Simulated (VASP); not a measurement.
Calculation: PBEsol GGA, VASP's PBE PAW potentials (set 64) (plane waves; VASP 6.6.1).

VASP input:

INCAR:
```
SYSTEM = SiC
PREC = Accurate
ENCUT = 520
EDIFF = 1E-6
NELM = 100
ALGO = Normal
LREAL = .FALSE.
LASPH = .TRUE.
ISMEAR = 0
SIGMA = 0.05
GGA = PS
LWAVE = .FALSE.
LCHARG = .FALSE.
IBRION = 2
ISIF = 3
NSW = 60
EDIFFG = -0.02
```

POSCAR:
```
SiC
1
    3.0774695948     0.0000000000     0.0000000000
   -1.5387347974     2.6651671107    -0.0000000000
    0.0000000000     0.0000000000     5.0506183967
Si C
2 2
Direct
  0.3333330000   0.6666670000   0.4995872146
  0.6666670000   0.3333330000   0.9995872146
  0.3333330000   0.6666670000   0.8754127854
  0.6666670000   0.3333330000   0.3754127854
```

KPOINTS:
```
Automatic mesh
0
Gamma
8 8 4
0 0 0
```

POTCAR, in this order: Si C (PBE.64 set). Program: vasp_std.

Output

**OSZICAR**
```
       N       E                     dE             d eps       ncg     rms          rms(c)
DAV:   1     0.358387853025E+02    0.35839E+02   -0.75755E+03   720   0.120E+03
DAV:   2    -0.325673876027E+02   -0.68406E+02   -0.63080E+02  1052   0.192E+02
DAV:   3    -0.353917371389E+02   -0.28243E+01   -0.28101E+01   944   0.393E+01
DAV:   4    -0.354233607793E+02   -0.31624E-01   -0.31602E-01   892   0.485E+00
DAV:   5    -0.354239007462E+02   -0.53997E-03   -0.53986E-03   932   0.602E-01    0.124E+01
DAV:   6    -0.319772137665E+02    0.34467E+01   -0.99104E+00   876   0.199E+01    0.562E+00
DAV:   7    -0.318508321039E+02    0.12638E+00   -0.86910E-01   908   0.619E+00    0.239E+00
DAV:   8    -0.318234991138E+02    0.27333E-01   -0.49345E-02   828   0.161E+00    0.503E-01
DAV:   9    -0.318214543737E+02    0.20447E-02   -0.55697E-03   868   0.549E-01    0.127E-01
DAV:  10    -0.318215613191E+02   -0.10695E-03   -0.42151E-04   832   0.153E-01    0.504E-02
DAV:  11    -0.318215605298E+02    0.78927E-06   -0.45330E-05   888   0.541E-02    0.106E-02
DAV:  12    -0.318215608372E+02   -0.30743E-06   -0.19504E-06   648   0.111E-02
   1 F= -.31821561E+02 E0= -.31821561E+02  d E =-.318216E+02
```

OUTCAR:
```
------------------------ aborting loop because EDIFF is reached ----------------------------------------
  FORCE on cell =-STRESS in cart. coord.  units (eV):
  Direction    XX          YY          ZZ          XY          YZ          ZX
  --------------------------------------------------------------------------------------
  Total        0.0090050      0.0090050     -0.0100394      0.0000000      0.0000000      0.0000000
  in kB        0.3482832      0.3482833     -0.3882885      0.0000000      0.0000000      0.0000000
  external PRESSURE =       0.1027593 kB  Pullay stress =       0.0000000 kB
  volume of cell :       41.43
      direct lattice vectors                 reciprocal lattice vectors
     3.077469595  0.000000000  0.000000000     0.324942284  0.187605497  0.000000000
    -1.538734797  2.665167111  0.000000000     0.000000000  0.375210994  0.000000000
     0.000000000  0.000000000  5.050618397     0.000000000  0.000000000  0.197995556
  FREE ENERGIE OF THE ION-ELECTRON SYSTEM (eV)
  ---------------------------------------------------
  free  energy   TOTEN  =       -31.8215608372 eV

  energy  without entropy=      -31.8215608372  energy(sigma->0) =      -31.82156084

 reached required accuracy - stopping structural energy minimisation
```
(Selected blocks of OUTCAR.)

OUTCAR:
```
 val. band max:        8.1921243598   @ k =   0.0000   0.0000   0.0000

 cond. band min:      10.5666857241   @ k =   0.3750   0.2500   0.0000


 Fermi energy:         8.4020127596

 k-point     1 :       0.0000    0.0000    0.0000
  band No.  band energies     occupation
      1      -7.3861      2.00000
      2      -3.7877      2.00000
      3      -0.5623      2.00000
      4       6.8708      2.00000
      5       6.8708      2.00000
      6       8.0792      2.00000
      7       8.1921      2.00000
      8       8.1921      2.00000
      9      12.9203      0.00000
     10      14.3272      0.00000
     11      14.7773      0.00000
     12      14.7774      0.00000

 k-point     2 :       0.1250   -0.0000    0.0000
  band No.  band energies     occupation
      1      -7.1148      2.00000
      2      -3.5570      2.00000
      3      -0.3122      2.00000
      4       5.4791      2.00000
      5       6.4331      2.00000
      6       7.2261      2.00000
      7       7.8872      2.00000
      8       8.0346      2.00000
      9      13.3115      0.00000
     10      14.5042      0.00000
     11      15.0119      0.00000
     12      15.2964      0.00000

 k-point     3 :       0.2500   -0.0000    0.0000
  band No.  band energies     occupation
      1      -6.3181      2.00000
      2      -2.9200      2.00000
      3       0.3751      2.00000
      4       3.0426      2.00000
      5       5.2263      2.00000
      6       5.6535      2.00000
      7       7.1650      2.00000
      8       7.5858      2.00000
      9      12.1291      0.00000
     10      13.9230      0.00000
     11      15.3793      0.00000
     12      15.7632      0.00000

 k-point     4 :       0.3750   -0.0000    0.0000
  band No.  band energies     occupation
      1      -5.0811      2.00000
      2      -2.2623      2.00000
      3       0.5372      2.00000
      4       1.9617      2.00000
      5       3.1595      2.00000
      6       5.0630      2.00000
...
```

The structure comes from a computed database's SiC entry (P6_3mc); how it stands against other phases isn't given here. It was relaxed first. The start is the result of an earlier pass.
